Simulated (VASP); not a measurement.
The cell holds one Mo (bcc) (211) slab, with vacuum along c, ions free to move until forces fall under 0.03 eV/Å, no reconstruction beyond this cell, dipole correction on.

Here is the system:

```
Mo
1.0
    2.74013     0.00000     0.00000
    0.00000     4.47461     0.00000
    0.00000     0.00000    24.10873
Mo
7
Direct
  0.48081   0.50000   0.34733
  0.83154   0.00000   0.39232
  0.18169   0.50000   0.44532
  0.50000   0.00000   0.50000
  0.81831   0.50000   0.55468
  0.16846   0.00000   0.60768
  0.51919   0.50000   0.65267
```

Calculation: PBE GGA, VASP's PBE PAW potentials (set 64) (plane waves; VASP). Settings: 400 eV cut-off, 10×6×1 Γ-centred mesh, first-order Methfessel-Paxton smearing of 0.10 eV, potentials Mo_sv.

Slab and bulk use different k-meshes, so the surface energy is good to a few per cent at best.

The surface energy comes out as 2.90 J/m². The work function is 3.96 eV. The band gap (on the k-mesh) is none (metal, semimetal or under 0.01 eV).

The cell is a thin slab with vacuum, built from Mo (bcc): (211) face.
